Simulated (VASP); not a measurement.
Calculation: LDA (Ceperley-Alder, Perdew-Zunger), VASP's LDA PAW potentials (set 64) (plane waves; VASP).

The input files of a VASP run:

**KPOINTS**
```
K-points
0
gamma
 9 9 5
0 0 0
```

### POSCAR
```
BeO
1.0
  1.3334636296  -2.3096271512   0.0000000000
  1.3334636296   2.3096271512   0.0000000000
  0.0000000000   0.0000000000   4.3298637381
Be O
2 2
direct
  0.6666670000   0.3333330000   0.5000607710
  0.3333330000   0.6666670000   0.0000607710
  0.6666670000   0.3333330000   0.8779392290
  0.3333330000   0.6666670000   0.3779392290
```

**INCAR**
```
ALGO=Normal
EDIFF=1E-6
EDIFFG=-0.02
ENCUT=520
IBRION=2
ISIF=3
ISMEAR=0
LASPH=T
LCHARG=F
LREAL=F
LWAVE=F
NELM=100
NSW=60
PREC=Accurate
SIGMA=0.05
SYSTEM=BeO
```

POTCAR, in this order: Be O (LDA.64 set). Program: vasp_std.

The resulting files:

OUTCAR:
```
 ion  position               nearest neighbor table
   1  0.667  0.333  0.500-   4 1.63   4 1.63   4 1.63   3 1.64
   2  0.333  0.667  0.000-   3 1.63   3 1.63   3 1.63   4 1.64
   3  0.667  0.333  0.878-   2 1.63   2 1.63   2 1.63   1 1.64
   4  0.333  0.667  0.378-   1 1.63   1 1.63   1 1.63   2 1.64
  LATTYP: Found a hexagonal cell.
 ALAT       =     2.6669276010
 C/A-ratio  =     1.6235400378
 Subroutine PRICEL returns:
 Original cell was already a primitive cell.
 Subroutine GETGRP returns: Found 12 space group operations
The static configuration has the point symmetry C_3v.
 The point group associated with its full space group is C_6v.
The dynamic configuration has the point symmetry C_3v.
 Subroutine INISYM returns: Found 12 space group operations
 Subroutine IBZKPT returns following result:
 Found     36 irreducible k-points:

 Following reciprocal coordinates:
            Coordinates               Weight
  0.000000  0.000000  0.000000      1.000000
  0.111111  0.000000  0.000000      6.000000
  0.222222  0.000000  0.000000      6.000000
  0.333333 -0.000000  0.000000      6.000000
  0.444444  0.000000  0.000000      6.000000
  0.111111  0.111111  0.000000      6.000000
  0.222222  0.111111  0.000000     12.000000
  0.333333  0.111111  0.000000     12.000000
  0.444444  0.111111  0.000000      6.000000
  0.222222  0.222222  0.000000      6.000000
  0.333333  0.222222  0.000000     12.000000
  0.333333  0.333333  0.000000      2.000000
  0.000000  0.000000  0.200000      2.000000
  0.111111  0.000000  0.200000     12.000000
  0.222222  0.000000  0.200000     12.000000
  0.333333 -0.000000  0.200000     12.000000
  0.444444  0.000000  0.200000     12.000000
  0.111111  0.111111  0.200000     12.000000
  0.222222  0.111111  0.200000     24.000000
  0.333333  0.111111  0.200000     24.000000
...
```

OSZICAR:
```
       N       E                     dE             d eps       ncg     rms          rms(c)
DAV:   1     0.528061866701E+02    0.52806E+02   -0.90205E+03   880   0.128E+03
DAV:   2    -0.310275162572E+02   -0.83834E+02   -0.78741E+02  1108   0.256E+02
DAV:   3    -0.338241724594E+02   -0.27967E+01   -0.27878E+01  1132   0.500E+01
DAV:   4    -0.338367412050E+02   -0.12569E-01   -0.12566E-01  1028   0.381E+00
DAV:   5    -0.338368153674E+02   -0.74162E-04   -0.74160E-04  1104   0.288E-01    0.905E+00
DAV:   6    -0.315852833693E+02    0.22515E+01   -0.73076E+00   992   0.245E+01    0.291E+00
DAV:   7    -0.315028571984E+02    0.82426E-01   -0.14562E-01  1012   0.366E+00    0.182E+00
DAV:   8    -0.314600298304E+02    0.42827E-01   -0.51455E-02   936   0.245E+00    0.281E-01
DAV:   9    -0.314587795935E+02    0.12502E-02   -0.46681E-03  1104   0.672E-01    0.576E-02
DAV:  10    -0.314588288057E+02   -0.49212E-04   -0.87495E-05  1036   0.948E-02    0.104E-02
DAV:  11    -0.314588282308E+02    0.57484E-06   -0.28902E-06  1096   0.165E-02
   1 F= -.31458828E+02 E0= -.31458828E+02  d E =-.314588E+02
```

OUTCAR:
```
------------------------ aborting loop because EDIFF is reached ----------------------------------------
  FORCE on cell =-STRESS in cart. coord.  units (eV):
  Direction    XX          YY          ZZ          XY          YZ          ZX
  --------------------------------------------------------------------------------------
  Total       -0.0103670     -0.0103671      0.0307061      0.0000000      0.0000000      0.0000000
  in kB       -0.6227853     -0.6227856      1.8446215      0.0000000      0.0000000      0.0000000
  external PRESSURE =       0.1996836 kB  Pullay stress =       0.0000000 kB
  volume of cell :       26.67
      direct lattice vectors                 reciprocal lattice vectors
     1.333463630 -2.309627151  0.000000000     0.374963358 -0.216485159  0.000000000
     1.333463630  2.309627151  0.000000000     0.374963358  0.216485159  0.000000000
     0.000000000  0.000000000  4.329863738     0.000000000  0.000000000  0.230954150
 POSITION                                       TOTAL-FORCE (eV/Angst)
 -----------------------------------------------------------------------------------
      1.33346     -0.76988      2.16519         0.000000      0.000000      0.010613
      1.33346      0.76988      0.00026         0.000000      0.000000      0.010613
      1.33346     -0.76988      3.80136         0.000000      0.000000     -0.010613
      1.33346      0.76988      1.63643        -0.000000     -0.000000     -0.010613
 -----------------------------------------------------------------------------------
    total drift:                               -0.000000      0.001553      0.000638
  FREE ENERGIE OF THE ION-ELECTRON SYSTEM (eV)
  ---------------------------------------------------
  free  energy   TOTEN  =       -31.4588282308 eV

  energy  without entropy=      -31.4588282308  energy(sigma->0) =      -31.45882823

 reached required accuracy - stopping structural energy minimisation
```
(Selected blocks of OUTCAR.)

OUTCAR:
```
 val. band max:        3.6193352400   @ k =   0.0000   0.0000   0.0000

 cond. band min:      11.5384032350   @ k =   0.0000   0.0000   0.0000


 Fermi energy:         3.8225180371

 k-point     1 :       0.0000    0.0000    0.0000
  band No.  band energies     occupation
      1     -15.0680      2.00000
      2     -13.0881      2.00000
      3      -2.9428      2.00000
      4       2.5464      2.00000
      5       2.5464      2.00000
      6       3.5784      2.00000
      7       3.5785      2.00000
      8       3.6193      2.00000
      9      11.5384      0.00000
     10      15.4396      0.00000
     11      17.8202      0.00000
     12      17.8203      0.00000

 k-point     2 :       0.1111    0.0000    0.0000
  band No.  band energies     occupation
      1     -14.9125      2.00000
      2     -13.0032      2.00000
      3      -2.7597      2.00000
      4       1.9342      2.00000
      5       2.2846      2.00000
      6       2.9347      2.00000
      7       3.4806      2.00000
      8       3.5018      2.00000
      9      11.9794      0.00000
     10      15.8910      0.00000
     11      17.7262      0.00000
     12      18.0509      0.00000

 k-point     3 :       0.2222    0.0000    0.0000
  band No.  band energies     occupation
      1     -14.4742      2.00000
      2     -12.7939      2.00000
      3      -2.2521      2.00000
      4       0.4997      2.00000
      5       1.5999      2.00000
      6       1.7148      2.00000
      7       3.1361      2.00000
      8       3.2002      2.00000
      9      12.7914      0.00000
     10      16.2369      0.00000
     11      16.5540      0.00000
     12      18.5485      0.00000

 k-point     4 :       0.3333   -0.0000    0.0000
  band No.  band energies     occupation
      1     -13.8536      2.00000
      2     -12.5986      2.00000
      3      -1.8154      2.00000
      4      -0.6148      2.00000
      5       0.2928      2.00000
      6       1.1665      2.00000
...
```

The compound is BeO in the wurtzite structure. It was relaxed first. The start is the result of an earlier pass.
